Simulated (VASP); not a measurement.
# Sc2CO2 in VASP: notebook, part 2 of 3

VASP 6.6.1.

## (3) Single point, PBE+D3(BJ)

INCAR reads:

```
  ALGO = Normal
  DIPOL = 0.5 0.5 0.500
  EDIFF = 1E-7
  ENCUT = 520
  GGA = PE
  IDIPOL = 3
  ISIF = 2
  ISMEAR = 0
  IVDW = 12
  LASPH = True
  LCHARG = False
  LDIPOL = True
  LREAL = False
  LWAVE = False
  NBANDS = 27
  NELM = 100
  PREC = Accurate
  SIGMA = 0.02
```

KPOINTS reads:

```
k-points
0
Gamma
  9 9 1
```

POSCAR reads:

```
Sc2CO2
1.0
    3.3508239319      0.0000000000      0.0000000000
   -1.6754119659      2.9018986486      0.0000000000
    0.0000000000      0.0000000000     34.0000000000
Sc C O
2 1 2
Direct
    0.3333333333      0.6666666667      0.5384806817
    0.6666666667      0.3333333333      0.4615193183
    0.0000000000      0.0000000000      0.5000000000
    0.0000000000      0.0000000000      0.5600698957
    0.0000000000      0.0000000000      0.4399301043
```

Potentials or basis: VASP PAW PBE potentials, release 64 (Sc_sv, C, O).

On the command line:

```
cat potpaw_PBE.64/Sc_sv/POTCAR potpaw_PBE.64/C/POTCAR potpaw_PBE.64/O/POTCAR > POTCAR
mpirun -np 1 vasp_std > vasp.out
```

OUTCAR:

```text
EDIFF = 1E-7
   ENCUT = 520
   GGA = PE
   ISIF = 2
   ISMEAR = 0
   IVDW = 12
   LASPH = True
   LREAL = False
   NELM = 100
   PREC = Accurate
 IVDW          = 12

 ion  position               nearest neighbor table
   1  0.333  0.667  0.538-   4 2.07   4 2.07   4 2.07   3 2.34   3 2.34   3 2.34   2 3.25   2 3.25
                             2 3.25
   2  0.667  0.333  0.462-   5 2.07   5 2.07   5 2.07   3 2.34   3 2.34   3 2.34   1 3.25   1 3.25
                             1 3.25
   3  0.000  0.000  0.500-   1 2.34   2 2.34   1 2.34   2 2.34   2 2.34   1 2.34
   4  0.000  0.000  0.560-   1 2.07   1 2.07   1 2.07
   5  0.000  0.000  0.440-   2 2.07   2 2.07   2 2.07

  LATTYP: Found a hexagonal cell.
 ALAT       =     3.3508239319
 C/A-ratio  =    10.1467581380

  Lattice vectors:

 A1 = (   3.3508239319,   0.0000000000,   0.0000000000)
 A2 = (  -1.6754119659,   2.9018986486,   0.0000000000)
 A3 = (   0.0000000000,   0.0000000000,  34.0000000000)

Analysis of symmetry for initial positions (statically):
=====================================================================
 Subroutine PRICEL returns:
 Original cell was already a primitive cell.

 Routine SETGRP: Setting up the symmetry group for a
 hexagonal supercell.

 Subroutine GETGRP returns: Found 12 space group operations
 (whereof 12 operations were pure point group operations)
 out of a pool of 24 trial point group operations.

The static configuration has the point symmetry D_3d.

Analysis of symmetry for dynamics (positions and initial velocities):
=====================================================================
 Subroutine PRICEL returns:
 Original cell was already a primitive cell.

 Routine SETGRP: Setting up the symmetry group for a
 hexagonal supercell.

 Subroutine GETGRP returns: Found 12 space group operations
 (whereof 12 operations were pure point group operations)
 out of a pool of 24 trial point group operations.

The dynamic configuration has the point symmetry D_3d.

 Subroutine INISYM returns: Found 12 space group operations
 (whereof 12 operations are pure point group operations),
 and found     1 'primitive' translations

----------------------------------------------------------------------------------------

                                     Primitive cell

  volume of cell :     330.6075

  direct lattice vectors                    reciprocal lattice vectors
     3.350823932  0.000000000  0.000000000     0.298434063  0.172300987  0.000000000
    -1.675411966  2.901898649  0.000000000     0.000000000  0.344601973  0.000000000
     0.000000000  0.000000000 34.000000000     0.000000000  0.000000000  0.029411765

  length of vectors
     3.350823932  3.350823932 34.000000000     0.344601973  0.344601973  0.029411765

  position of ions in fractional coordinates (direct lattice)
     0.333333333  0.666666667  0.538480682
     0.666666667  0.333333333  0.461519318
     0.000000000  0.000000000  0.500000000
     0.000000000  0.000000000  0.560069896
     0.000000000  0.000000000  0.439930104

  ion indices of the primitive-cell ions
   primitive index   ion index
                 1           1
                 2           2
                 3           3
[... 42 lines left out ...]
  0.333333  0.333333  0.000000      2.000000
   k-points           NKPTS =     12   k-points in BZ     NKDIM =     12   number of bands    NBANDS=     27
   number of dos      NEDOS =    301   number of ions     NIONS =      5
   total plane-waves  NPLWV = 200704
   dimension x,y,z NGX =    28 NGY =   28 NGZ =  256
   dimension x,y,z NGXF=    56 NGYF=   56 NGZF=  512
   ions per type =               2   1   2
   NGX,Y,Z   is equivalent  to a cutoff of  13.89, 13.89, 12.52 a.u.
   NGXF,Y,Z  is equivalent  to a cutoff of  27.78, 27.78, 25.03 a.u.
 SYSTEM =  unknown system
   PREC   = accura    normal or accurate (medium, high low for compatibility)
   ISTART =      0    job   : 0-new  1-cont  2-samecut
   ICHARG =      2    charge: 1-file 2-atom 10-const
   ISPIN  =      1    spin polarized calculation?
   LNONCOLLINEAR =      F non collinear calculations
   LSORBIT =      F    spin-orbit coupling
   LASPH  =      T    aspherical Exc in radial PAW
   ENCUT  =  520.0 eV  38.22 Ry    6.18 a.u.   6.23  6.23 63.22*2*pi/ulx,y,z
   NELM   =    100;   NELMIN=  2; NELMDL= -5     # of ELM steps
   EDIFF  = 0.1E-06   stopping-criterion for ELM
   LREAL  =      F    real-space projection
   EDIFFG = 0.1E-05   stopping-criterion for IOM
   NSW    =      0    number of steps for IOM
   IBRION =     -1    ionic relax: 0-MD 1-quasi-New 2-CG
   NFREE  =      0    steps in history (QN), initial steepest desc. (CG)
   ISIF   =      2    stress and relaxation
   ISYM   =      2    0-nonsym 1-usesym 2-fastsym
   POTIM  = 0.5000    time-step for ionic-motion
   TEBEG  =    0.0;   TEEND  =   0.0 temperature during run
   PSTRESS=    0.0 pullay stress
   NELECT =      38.0000    total number of electrons
   NUPDOWN=      -1.0000    fix difference up-down
   EMIN   =  10.00;   EMAX   =-10.00  energy-range for DOS
   EFERMI =   0.00;   METHOD = LEGACY
   ISMEAR =     0;   SIGMA  =   0.02  broadening in eV -4-tet -1-fermi 0-gaus
   EFERMI_NEDOS =   21; number of points for ismear=-14 and -15
   IALGO  =     38    algorithm
   IMIX   =      4    mixing-type and parameters
     AMIX     =   0.40;   BMIX     =  1.00
     AMIX_MAG =   1.60;   BMIX_MAG =  1.00
  volume/ion in A,a.u.               =      66.12       446.21
  Fermi-wavevector in a.u.,A,eV,Ry     =   0.795973  1.504171  8.620288  0.633573
  Thomas-Fermi vector in A             =   1.902406
   LORBIT       =      0    0 simple, 1 ext, 2 COOP (PROOUT), +10 PAW based schemes
   GGA     = PE    functional components
   LHFCALC =     F    Hartree Fock is set to
   AEXX    =    0.0000 exact exchange contribution
   IVDW    =    12    specifies the selected vdW correction
   LEPSILON=     F    determine dielectric tensor
   LRPA    =     F    only Hartree local field effects (RPA)
 non-spin polarized calculation
 Gauss-broadening in eV      SIGMA  =   0.02
  energy-cutoff  :      520.00
  volume of cell :      330.61
 maximum number of plane-waves:      8983
 NGX is ok and might be reduce to    28
   NGX = 13   NGY = 13   NGZ =127

 dipolmoment           0.000000      0.000000     -0.000000 electrons x Angstroem

 number of electron      37.9999998 magnetization

 dipolmoment           0.000000      0.000000      0.000000 electrons x Angstroem

 Free energy of the ion-electron system (eV)
  ---------------------------------------------------
  ext. energy  EPLUGINS =         0.00000000
  ---------------------------------------------------
  free energy    TOTEN  =       -40.91687194 eV

  energy without entropy =      -40.91687194  energy(sigma->0) =      -40.91687194

 E-fermi :  -3.4260     XC(G=0):  -2.3422

 val. band max:       -3.5166310416   @ k =   0.0000   0.0000   0.0000
 cond. band min:      -1.3908313469   @ k =   0.4444   0.0000   0.0000
 fundamental gap:      2.1257996947
 Fermi energy:        -3.4260027303

 k-point     1 :       0.0000    0.0000    0.0000
  band No.  band energies     occupation
      1     -51.7823      2.00000
      2     -51.7478      2.00000
      3     -30.5560      2.00000
      4     -30.3558      2.00000
      5     -30.3558      2.00000
      6     -30.3301      2.00000
[... 349 lines left out ...]
     26       2.2640      0.00000
     27       2.2974      0.00000

------------------------ aborting loop because EDIFF is reached ----------------------------------------

 vacuum level on the upper side and lower side of the slab       (xc-potential included)        -0.007        -0.007

 Edisp (eV)   -0.89088

 E8    (eV) :    -0.3923

  FORCE on cell =-STRESS in cart. coord.  units (eV):
  Direction    XX          YY          ZZ          XY          YZ          ZX
  --------------------------------------------------------------------------------------
  -------------------------------------------------------------------------------------
  Total       0.43352     0.43352     0.17024     0.00000     0.00000     0.00000
  in kB       2.10093     2.10093     0.82503     0.00000     0.00000     0.00000
  external pressure =        1.68 kB  Pullay stress =        0.00 kB

 VOLUME and BASIS-vectors are now :
 -----------------------------------------------------------------------------
  energy-cutoff  :      520.00
  volume of cell :      330.61
      direct lattice vectors                 reciprocal lattice vectors
     3.350823932  0.000000000  0.000000000     0.298434063  0.172300987  0.000000000
    -1.675411966  2.901898649  0.000000000     0.000000000  0.344601973  0.000000000
     0.000000000  0.000000000 34.000000000     0.000000000  0.000000000  0.029411765

 POSITION                                       TOTAL-FORCE (eV/Angst)
 -----------------------------------------------------------------------------------
     -0.00000      1.93460     18.30834        -0.000000     -0.000000     -0.016818
      1.67541      0.96730     15.69166         0.000000      0.000000      0.016818
      0.00000      0.00000     17.00000        -0.000000      0.000000     -0.000000
      0.00000      0.00000     19.04238         0.000000      0.000000      0.068952
      0.00000      0.00000     14.95762         0.000000     -0.000000     -0.068952
 -----------------------------------------------------------------------------------
    total drift:                                0.000000      0.000000      0.000000

  FREE ENERGIE OF THE ION-ELECTRON SYSTEM (eV)
  ---------------------------------------------------
  free  energy   TOTEN  =       -41.8077490939 eV

  energy  without entropy=      -41.8077490939  energy(sigma->0) =      -41.80774909

 vacuum level on the upper side and lower side of the slab         1.722         1.722
```

OSZICAR:

```text
N       E                     dE             d eps       ncg     rms          rms(c)
DAV:   1     0.579364001975E+03    0.57936E+03   -0.16518E+04   792   0.110E+03
DAV:   2     0.694488117458E+02   -0.50992E+03   -0.49127E+03   848   0.408E+02
DAV:   3    -0.426280089965E+02   -0.11208E+03   -0.10620E+03  1136   0.180E+02
DAV:   4    -0.497545984882E+02   -0.71266E+01   -0.70899E+01  1080   0.467E+01
[... 17 lines left out ...]
DAV:  22    -0.409168706438E+02   -0.13395E-05   -0.16488E-08   640   0.117E-03    0.365E-04
DAV:  23    -0.409168713515E+02   -0.70771E-06   -0.10262E-08   597   0.796E-04    0.783E-05
DAV:  24    -0.409168715916E+02   -0.24012E-06   -0.29735E-09   594   0.523E-04    0.419E-05
DAV:  25    -0.409168718668E+02   -0.27519E-06   -0.13428E-09   541   0.403E-04    0.670E-05
DAV:  26    -0.409168719357E+02   -0.68861E-07   -0.21271E-10   519   0.256E-04
   1 F= -.41807749E+02 E0= -.41807749E+02  d E =-.336748E-12
```

stdout:

```text
POSCAR found type information on POSCAR ScC O
 POSCAR found :  3 types and       5 ions
 scaLAPACK will be used
 LDA part: xc-table for (Slater+PW92), standard interpolation
 POSCAR, INCAR and KPOINTS ok, starting setup
 FFT: planning ... GRIDC
 FFT: planning ... GRID_SOFT
 FFT: planning ... GRID
 WAVECAR not read
 entering main loop
```

Run time: 3.3 min. Hardware: 1 thread of Intel Xeon 6975P-C (Granite Rapids), shared host; peak memory 0.52 GiB.

What came out:

```
Free energy                : -41.8077 eV
Largest force              : 0.069 eV/Å
Band gap on the k mesh     : 2.13 eV, indirect (least direct gap 2.28 eV)
Dispersion energy per atom : -0.178 eV
```

Forces in eV/Å, atoms in the order of the input:
```
Sc   0.000  0.000 -0.017
Sc   0.000  0.000  0.017
C    0.000  0.000  0.000
O    0.000  0.000  0.069
O    0.000  0.000 -0.069
```

(Continued in part 3 of 3.)
